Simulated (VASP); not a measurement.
Calculation: MS2 meta-GGA, VASP's PBE PAW potentials (set 64) (plane waves; VASP 6.6.1).

Input for VASP

POSCAR:
```
TlBr
1
    3.9900000000     0.0000000000     0.0000000000
    0.0000000000     3.9900000000     0.0000000000
    0.0000000000     0.0000000000     3.9900000000
Tl Br
1 1
Direct
  0.0000000000   0.0000000000   0.0000000000
  0.5000000000   0.5000000000   0.5000000000
```

File KPOINTS:
```
Automatic mesh
0
Gamma
6 6 6
0 0 0
```

**INCAR**
```
ALGO=Normal
EDIFF=1E-6
EDIFFG=-0.01
ENCUT=520
IBRION=2
ISIF=3
ISMEAR=0
LASPH=.TRUE.
LCHARG=.FALSE.
LMAXMIX=4
LMIXTAU=.TRUE.
LREAL=.FALSE.
LWAVE=.FALSE.
METAGGA=MS2
NELM=100
NSW=60
PREC=Accurate
SIGMA=0.05
SYSTEM=TlBr
```

POTCAR, in this order: Tl_d Br (PBE.64 set). Program: vasp_std.

The resulting files:

File OSZICAR:
```
       N       E                     dE             d eps       ncg     rms          rms(c)
DAV:   1     0.974407742010E+02    0.97441E+02   -0.92084E+03   600   0.117E+03
DAV:   2     0.517092961725E+01   -0.92270E+02   -0.89442E+02   674   0.233E+02
DAV:   3     0.148981206770E+01   -0.36811E+01   -0.36730E+01   608   0.425E+01
DAV:   4     0.147308986942E+01   -0.16722E-01   -0.16720E-01   644   0.337E+00
DAV:   5     0.147296677483E+01   -0.12309E-03   -0.12309E-03   638   0.289E-01    0.454E+00
DAV:   6     0.138162983110E+02    0.12343E+02   -0.11721E+01   560   0.384E+01    0.367E+00
DAV:   7     0.132190217367E+02   -0.59728E+00   -0.98639E-01   560   0.111E+01    0.300E+00
DAV:   8     0.132491393877E+02    0.30118E-01   -0.28135E-02   614   0.151E+00    0.231E+00
DAV:   9     0.132476317752E+02   -0.15076E-02   -0.28033E-01   560   0.433E+00    0.657E-01
DAV:  10     0.132415196604E+02   -0.61121E-02   -0.25099E-02   560   0.160E+00    0.305E-01
DAV:  11     0.132773673494E+02    0.35848E-01   -0.89532E-02   560   0.344E+00    0.350E-01
DAV:  12     0.132443068054E+02   -0.33061E-01   -0.49179E-02   560   0.291E+00    0.169E-01
DAV:  13     0.132424018137E+02   -0.19050E-02   -0.26256E-04   590   0.134E-01    0.147E-01
DAV:  14     0.132398985731E+02   -0.25032E-02   -0.64392E-04   560   0.182E-01    0.626E-02
DAV:  15     0.132375582793E+02   -0.23403E-02   -0.85060E-04   560   0.268E-01    0.193E-02
DAV:  16     0.132373637821E+02   -0.19450E-03   -0.10154E-04   560   0.119E-01    0.121E-02
DAV:  17     0.132373557704E+02   -0.80117E-05   -0.12658E-05   590   0.334E-02    0.674E-03
DAV:  18     0.132373490805E+02   -0.66899E-05   -0.38874E-06   560   0.256E-02    0.330E-03
DAV:  19     0.132373475797E+02   -0.15008E-05   -0.18214E-06   548   0.146E-02    0.192E-03
DAV:  20     0.132373470426E+02   -0.53713E-06   -0.12928E-06   440   0.986E-03
   1 F= 0.13237347E+02 E0= 0.13237347E+02  d E =0.132373E+02
       N       E                     dE             d eps       ncg     rms          rms(c)
DAV:   1     0.132067656118E+02   -0.30582E-01   -0.65752E-01   560   0.695E+00    0.107E+00
DAV:   2     0.132314575153E+02    0.24692E-01   -0.53925E-02   560   0.199E+00    0.351E-01
DAV:   3     0.132358766543E+02    0.44191E-02   -0.19256E-02   560   0.120E+00    0.270E-01
DAV:   4     0.132380584175E+02    0.21818E-02   -0.54477E-03   560   0.761E-01    0.666E-02
DAV:   5     0.132356841604E+02   -0.23743E-02   -0.26715E-03   560   0.552E-01    0.141E-02
DAV:   6     0.132356739268E+02   -0.10234E-04   -0.51098E-05   560   0.602E-02    0.870E-03
DAV:   7     0.132356611556E+02   -0.12771E-04   -0.13457E-05   560   0.347E-02    0.491E-03
DAV:   8     0.132356633481E+02    0.21924E-05   -0.26367E-06   560   0.176E-02    0.273E-03
DAV:   9     0.132356628357E+02   -0.51241E-06   -0.47788E-06   560   0.226E-02
   2 F= 0.13235663E+02 E0= 0.13235663E+02  d E =-.168421E-02
       N       E                     dE             d eps       ncg     rms          rms(c)
DAV:   1     0.132305682104E+02   -0.50951E-02   -0.11273E-01   560   0.288E+00    0.444E-01
DAV:   2     0.132347897446E+02    0.42215E-02   -0.90929E-03   560   0.814E-01    0.146E-01
DAV:   3     0.132355525278E+02    0.76278E-03   -0.32902E-03   560   0.497E-01    0.113E-01
DAV:   4     0.132359025909E+02    0.35006E-03   -0.99207E-04   560   0.331E-01    0.262E-02
DAV:   5     0.132354883854E+02   -0.41421E-03   -0.49590E-04   560   0.242E-01    0.603E-03
DAV:   6     0.132354873522E+02   -0.10332E-05   -0.72984E-06   560   0.224E-02    0.346E-03
DAV:   7     0.132354864629E+02   -0.88930E-06   -0.18160E-06   440   0.132E-02
   3 F= 0.13235486E+02 E0= 0.13235486E+02  d E =-.186058E-02
```

File OUTCAR:
```
------------------------ aborting loop because EDIFF is reached ----------------------------------------
  FORCE on cell =-STRESS in cart. coord.  units (eV):
  Direction    XX          YY          ZZ          XY          YZ          ZX
  --------------------------------------------------------------------------------------
  Total       -0.0007426     -0.0007426     -0.0007426      0.0000000      0.0000000     -0.0000000
  in kB       -0.0190961     -0.0190961     -0.0190961      0.0000000      0.0000000     -0.0000000
  external PRESSURE =      -0.0190961 kB  Pullay stress =       0.0000000 kB
  volume of cell :       62.30
      direct lattice vectors                 reciprocal lattice vectors
     3.964308875  0.000000000  0.000000000     0.252250779  0.000000000 -0.000000000
    -0.000000000  3.964308875  0.000000000    -0.000000000  0.252250779  0.000000000
     0.000000000  0.000000000  3.964308875    -0.000000000 -0.000000000  0.252250779
 POSITION                                       TOTAL-FORCE (eV/Angst)
 -----------------------------------------------------------------------------------
      0.00000      0.00000      0.00000        -0.000000      0.000000      0.000000
      1.98215      1.98215      1.98215         0.000000      0.000000      0.000000
 -----------------------------------------------------------------------------------
    total drift:                                0.000000     -0.000000     -0.000000
  FREE ENERGIE OF THE ION-ELECTRON SYSTEM (eV)
  ---------------------------------------------------
  free  energy   TOTEN  =        13.2354864629 eV

  energy  without entropy=       13.2354864629  energy(sigma->0) =       13.23548646

 reached required accuracy - stopping structural energy minimisation
```
(Selected blocks of OUTCAR.)

**CONTCAR**
```
TlBr
   1.00000000000000
     3.9643088748107740    0.0000000000000000    0.0000000000000000
    -0.0000000000000000    3.9643088748107740    0.0000000000000000
     0.0000000000000000    0.0000000000000000    3.9643088748107740
  Tl              Br
     1     1
Direct
     0.0000000000000000    0.0000000000000000    0.0000000000000000
     0.5000000000000000    0.5000000000000000    0.5000000000000000
```

### OUTCAR
```
 val. band max:        2.3091471953   @ k =   0.5000   0.0000   0.0000

 cond. band min:       4.3233620140   @ k =   0.5000   0.0000   0.0000


 Fermi energy:         2.5325772214

 k-point     1 :       0.0000    0.0000    0.0000
  band No.  band energies     occupation
      1     -11.9462      2.00000
      2      -7.8460      2.00000
      3      -7.8460      2.00000
      4      -7.6661      2.00000
      5      -7.6661      2.00000
      6      -7.6661      2.00000
      7      -2.2176      2.00000
      8       0.8278      2.00000
      9       0.8278      2.00000
     10       0.8278      2.00000
     11       9.5342      0.00000
     12       9.5342      0.00000
     13       9.7384      0.00000
     14       9.7384      0.00000

 k-point     2 :       0.1667    0.0000    0.0000
  band No.  band energies     occupation
      1     -11.8881      2.00000
      2      -7.8433      2.00000
      3      -7.8118      2.00000
      4      -7.6823      2.00000
      5      -7.6823      2.00000
      6      -7.6647      2.00000
      7      -2.5053      2.00000
      8       0.9440      2.00000
      9       0.9440      2.00000
     10       1.0447      2.00000
     11       7.7036      0.00000
     12       9.3640      0.00000
     13       9.3640      0.00000
     14       9.7189      0.00000

 k-point     3 :       0.3333    0.0000    0.0000
  band No.  band energies     occupation
      1     -11.7661      2.00000
      2      -7.8379      2.00000
      3      -7.7458      2.00000
      4      -7.7143      2.00000
      5      -7.7143      2.00000
      6      -7.6619      2.00000
      7      -3.0344      2.00000
      8       1.1951      2.00000
      9       1.1951      2.00000
     10       1.6856      2.00000
     11       5.5219      0.00000
     12       8.6263      0.00000
     13       8.6263      0.00000
     14      10.2265      0.00000

 k-point     4 :       0.5000    0.0000    0.0000
  band No.  band energies     occupation
...
```

Unless said otherwise, spin-orbit coupling is left out, though it shifts the bands of the heavy elements here.

The compound is TlBr in the CsCl type structure. This run relaxes it. Symmetry was kept, so distortions that lower it aren't found.
